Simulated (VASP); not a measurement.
All values below come from PBE GGA, VASP's PBE PAW potentials (set 64) (plane waves; VASP 6.6.1).

The input files of a VASP run:

### INCAR
```
SYSTEM = PtTe2
PREC = Accurate
ENCUT = 500
EDIFF = 1E-6
NELM = 100
ALGO = Normal
LREAL = .FALSE.
LASPH = .TRUE.
ISMEAR = 1
SIGMA = 0.1
GGA = PE
LMAXMIX = 6
LWAVE = .FALSE.
LCHARG = .FALSE.
IBRION = 2
ISIF = 3
NSW = 40
EDIFFG = -0.02
PSTRESS = 200
```

File KPOINTS:
```
Automatic mesh
0
Gamma
9 9 7
0 0 0
```

POSCAR:
```
PtTe2
1.0
  1.9708615076  -3.4136301732   0.0000000000
  1.9708615076   3.4136301732   0.0000000000
  0.0000000000   0.0000000000   4.6834141624
Te Pt
2 1
direct
  0.3333330000   0.6666670000   0.2820629306
  0.6666670000   0.3333330000   0.7179370694
  0.0000000000   0.0000000000   0.0000000000
```

POTCAR, in this order: Te Pt (PBE.64 set). Program: vasp_std.

The resulting files:

OSZICAR:
```
       N       E                     dE             d eps       ncg     rms          rms(c)
DAV:   1     0.108667617751E+03    0.10867E+03   -0.95477E+03  2094   0.123E+03
DAV:   2    -0.907806194929E+01   -0.11775E+03   -0.11535E+03  2623   0.223E+02
DAV:   3    -0.131975723377E+02   -0.41195E+01   -0.40822E+01  2609   0.437E+01
DAV:   4    -0.132411747283E+02   -0.43602E-01   -0.43586E-01  2467   0.503E+00
DAV:   5    -0.132420617733E+02   -0.88704E-03   -0.88704E-03  2623   0.661E-01    0.164E+01
DAV:   6    -0.129866621787E+02    0.25540E+00   -0.19827E+00  2175   0.131E+01    0.107E+01
DAV:   7    -0.129171127143E+02    0.69549E-01   -0.54791E-01  2168   0.747E+00    0.409E+00
DAV:   8    -0.128883335992E+02    0.28779E-01   -0.74642E-02  2196   0.272E+00    0.802E-01
DAV:   9    -0.128875240016E+02    0.80960E-03   -0.94480E-03  2476   0.826E-01    0.238E-01
DAV:  10    -0.128875662287E+02   -0.42227E-04   -0.79605E-04  2442   0.220E-01    0.100E-01
DAV:  11    -0.128875765537E+02   -0.10325E-04   -0.73238E-05  2490   0.750E-02    0.493E-02
DAV:  12    -0.128875758051E+02    0.74855E-06   -0.17507E-05  2259   0.386E-02    0.315E-02
DAV:  13    -0.128875739685E+02    0.18366E-05   -0.56451E-06  2349   0.196E-02    0.715E-03
DAV:  14    -0.128875740162E+02   -0.47605E-07   -0.43932E-07  1147   0.499E-03
   1 F= -.50210196E+01 E0= -.50211637E+01  d E =-.502102E+01
       N       E                     dE             d eps       ncg     rms          rms(c)
DAV:   1    -0.128957324607E+02   -0.81585E-02   -0.18011E-02  2105   0.918E-01    0.117E-01
DAV:   2    -0.128955445827E+02    0.18788E-03   -0.20096E-03  2560   0.416E-01    0.839E-02
DAV:   3    -0.128955083168E+02    0.36266E-04   -0.20112E-04  2175   0.139E-01    0.513E-02
DAV:   4    -0.128954995258E+02    0.87910E-05   -0.17394E-05  2406   0.267E-02    0.256E-02
DAV:   5    -0.128954944601E+02    0.50657E-05   -0.95597E-06  2364   0.241E-02    0.872E-03
DAV:   6    -0.128954943735E+02    0.86622E-07   -0.73081E-07  1077   0.823E-03
   2 F= -.50213301E+01 E0= -.50214888E+01  d E =-.310497E-03
       N       E                     dE             d eps       ncg     rms          rms(c)
DAV:   1    -0.128949398972E+02    0.55456E-03   -0.97716E-05  2112   0.677E-02    0.845E-03
DAV:   2    -0.128949392762E+02    0.62099E-06   -0.10096E-05  2546   0.294E-02    0.549E-03
DAV:   3    -0.128949392000E+02    0.76268E-07   -0.92313E-07  1049   0.973E-03
   3 F= -.50213323E+01 E0= -.50214896E+01  d E =-.312690E-03
       N       E                     dE             d eps       ncg     rms          rms(c)
DAV:   1    -0.128737860228E+02    0.21153E-01   -0.28953E-02  2259   0.146E+00    0.220E-01
DAV:   2    -0.128729270625E+02    0.85896E-03   -0.49994E-03  2217   0.703E-01    0.117E-01
DAV:   3    -0.128727834718E+02    0.14359E-03   -0.39349E-04  2322   0.200E-01    0.522E-02
DAV:   4    -0.128727512847E+02    0.32187E-04   -0.10456E-04  2259   0.579E-02    0.255E-02
DAV:   5    -0.128727478726E+02    0.34121E-05   -0.18156E-05  2420   0.329E-02    0.298E-02
DAV:   6    -0.128727489572E+02   -0.10846E-05   -0.30744E-06  1883   0.130E-02    0.115E-02
DAV:   7    -0.128727485587E+02    0.39845E-06   -0.77758E-07  1056   0.859E-03
   4 F= -.50213825E+01 E0= -.50215495E+01  d E =-.501893E-04
       N       E                     dE             d eps       ncg     rms          rms(c)
DAV:   1    -0.128823310119E+02   -0.95821E-02   -0.51009E-03  2259   0.613E-01    0.916E-02
DAV:   2    -0.128821776571E+02    0.15335E-03   -0.87432E-04  2224   0.295E-01    0.489E-02
DAV:   3    -0.128821516253E+02    0.26032E-04   -0.68755E-05  2315   0.832E-02    0.220E-02
DAV:   4    -0.128821443169E+02    0.73084E-05   -0.18191E-05  2273   0.242E-02    0.108E-02
DAV:   5    -0.128821428164E+02    0.15005E-05   -0.29901E-06  1529   0.136E-02    0.116E-02
DAV:   6    -0.128821426253E+02    0.19110E-06   -0.61954E-07  1056   0.559E-03
   5 F= -.50214434E+01 E0= -.50216066E+01  d E =-.111109E-03
```

OUTCAR:
```
------------------------ aborting loop because EDIFF is reached ----------------------------------------
  FORCE on cell =-STRESS in cart. coord.  units (eV):
  Direction    XX          YY          ZZ          XY          YZ          ZX
  --------------------------------------------------------------------------------------
  Total        7.8580511      7.8580372      7.9056097      0.0000000     -0.0000000      0.0000000
  in kB      199.9326241    199.9322708    201.1426586      0.0000000     -0.0000000      0.0000000
  external PRESSURE =       0.3358512 kB  Pullay stress =     200.0000000 kB
  volume of cell :       62.97
      direct lattice vectors                 reciprocal lattice vectors
     1.969312168 -3.410945717  0.000000000     0.253895755 -0.146586912  0.000000000
     1.969312168  3.410945717 -0.000000000     0.253895755  0.146586912  0.000000000
    -0.000000000 -0.000000000  4.687296183     0.000000000  0.000000000  0.213342610
  FREE ENERGIE OF THE ION-ELECTRON SYSTEM (eV)
  ---------------------------------------------------
  free  energy   TOTEN  =       -12.8821426253 eV

  energy  without entropy=      -12.8826323058  energy(sigma->0) =      -12.88230585
  enthalpy is  TOTEN    =        -5.0214434228 eV   P V=        7.8606992025

 reached required accuracy - stopping structural energy minimisation
```
(Selected blocks of OUTCAR.)

**CONTCAR**
```
PtTe2
   1.00000000000000
     1.9693121676493346   -3.4109457165822983    0.0000000000000000
     1.9693121676493346    3.4109457165822983   -0.0000000000000000
    -0.0000000000000000   -0.0000000000000000    4.6872961831906732
  Te              Pt
     2     1
Direct
     0.3333330000000032    0.6666669999999968    0.2831345167231609
     0.6666669999999968    0.3333330000000032    0.7168654832768392
     0.0000000000000000    0.0000000000000000    0.0000000000000000
```

The compound is PtTe2 in the 1T layered structure. This run relaxes it under an external pressure of 20 GPa. Symmetry was kept, so distortions that lower it aren't found.
